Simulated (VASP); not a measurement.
**RbH (space group Fm-3m): computed properties**

These are r2SCAN meta-GGA, VASP's PBE PAW potentials (set 64) (plane waves; VASP 6.6.1) values and carry that method's errors.

- space group: Fm-3m (225)
- cell: a = 5.9937 Å, b = 5.9937 Å, c = 5.9937 Å, α = 90.00°, β = 90.00°, γ = 90.00°
- volume per atom: 26.92 Å³/atom
- band gap (over mesh and band path): 3.32 eV
- smallest direct gap (over mesh and band path): 3.32 eV
- Hill bulk modulus: 126 kbar
- Hill shear modulus: 8.9 GPa
- Poisson's ratio: 0.215
- band-edge character without spin-orbit coupling: direct, L to L
- band gap with spin-orbit coupling: 3.32 eV
- density: 2.67 g/cm³
- mean ε∞ (independent particles): 2.70
- optical Γ-point spectrum: 450 (×3) cm⁻¹
- C11: 29.1 GPa
- C12: 4.4 GPa
- C44: 7.1 GPa

```
RbH
1.0
    0.00000     2.99686     2.99686
    2.99686     0.00000     2.99686
    2.99686     2.99686     0.00000
Rb H
1 1
Cartesian
  2.99686   2.99686   2.99686
  0.00000   0.00000   0.00000
```

The structure comes from a computed database's RbH entry (Fm-3m); how it stands against other phases isn't given here. It was relaxed first. Symmetry was kept, so distortions that lower it aren't found.
